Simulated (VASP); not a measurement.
Computed with PBE GGA, VASP's PBE PAW potentials (set 64) (plane waves; VASP 6.6.1).

Input for VASP

### POSCAR
```
TaC
1
    0.0000000000     2.2339000000     2.2339000000
    2.2339000000     0.0000000000     2.2339000000
    2.2339000000     2.2339000000     0.0000000000
Ta C
1 1
Direct
  0.0000000000   0.0000000000   0.0000000000
  0.5000000000   0.5000000000   0.5000000000
```

**KPOINTS**
```
Automatic mesh
0
Gamma
9 9 9
0 0 0
```

### INCAR
```
PREC  =  Accurate
LMAXMIX  =  6
SIGMA  =  0.05
LASPH  =  T   # aspherical one-centre terms
ALGO  =  Normal
ISIF  =  2   # forces and stress, cell fixed
NELM  =  100   # most electronic steps
EDIFF  =  1E-6   # SCF stop (eV)
LWAVE  =  F
ENCUT  =  400   # plane-wave cut-off (eV)
SYSTEM  =  TaC
ISMEAR  =  0
GGA  =  PE
LREAL  =  F
LCHARG  =  F
```

POTCAR, in this order: Ta_pv C (PBE.64 set). Program: vasp_std.

The resulting files:

**OSZICAR**
```
       N       E                     dE             d eps       ncg     rms          rms(c)
DAV:   1     0.647255718802E+02    0.64726E+02   -0.72790E+03   770   0.109E+03
DAV:   2    -0.230254978731E+02   -0.87751E+02   -0.84630E+02   885   0.284E+02
DAV:   3    -0.256366882476E+02   -0.26112E+01   -0.25387E+01   989   0.455E+01
DAV:   4    -0.256733909154E+02   -0.36703E-01   -0.36553E-01   890   0.489E+00
DAV:   5    -0.256740511644E+02   -0.66025E-03   -0.66017E-03  1017   0.511E-01    0.249E+01
DAV:   6    -0.222703303763E+02    0.34037E+01   -0.16063E+01   829   0.316E+01    0.959E+00
DAV:   7    -0.222210675560E+02    0.49263E-01   -0.30835E-01   854   0.510E+00    0.570E+00
DAV:   8    -0.221964907532E+02    0.24577E-01   -0.64572E-02   832   0.240E+00    0.371E-01
DAV:   9    -0.221954475271E+02    0.10432E-02   -0.10211E-02   878   0.655E-01    0.187E-01
DAV:  10    -0.221951908923E+02    0.25663E-03   -0.17000E-03   853   0.377E-01    0.310E-02
DAV:  11    -0.221951828533E+02    0.80390E-05   -0.48054E-05   911   0.803E-02    0.201E-02
DAV:  12    -0.221951792859E+02    0.35674E-05   -0.10823E-05   884   0.329E-02    0.887E-03
DAV:  13    -0.221951789714E+02    0.31455E-06   -0.35437E-07   409   0.748E-03
   1 F= -.22195179E+02 E0= -.22194320E+02  d E =-.171696E-02
```

OUTCAR:
```
------------------------ aborting loop because EDIFF is reached ----------------------------------------
  FORCE on cell =-STRESS in cart. coord.  units (eV):
  Direction    XX          YY          ZZ          XY          YZ          ZX
  --------------------------------------------------------------------------------------
  Total        0.2197289      0.2197289      0.2197289      0.0000000      0.0000000      0.0000000
  in kB       15.7897977     15.7897977     15.7897977      0.0000000      0.0000000      0.0000000
  external PRESSURE =      15.7897977 kB  Pullay stress =       0.0000000 kB
  volume of cell :       22.30
      direct lattice vectors                 reciprocal lattice vectors
     0.000000000  2.233900000  2.233900000    -0.223823806  0.223823806  0.223823806
     2.233900000  0.000000000  2.233900000     0.223823806 -0.223823806  0.223823806
     2.233900000  2.233900000  0.000000000     0.223823806  0.223823806 -0.223823806
  FREE ENERGIE OF THE ION-ELECTRON SYSTEM (eV)
  ---------------------------------------------------
  free  energy   TOTEN  =       -22.1951789714 eV

  energy  without entropy=      -22.1934620128  energy(sigma->0) =      -22.19432049
```
(Selected blocks of OUTCAR.)

At this cut-off the stress carries a Pulay error, which pulls relaxed volumes low.

The structure comes from a computed database's TaC entry (Fm-3m); how it stands against other phases isn't given here. The cell was not relaxed at this level. The electron count is odd and the run is not spin-polarised, which forces a metal.
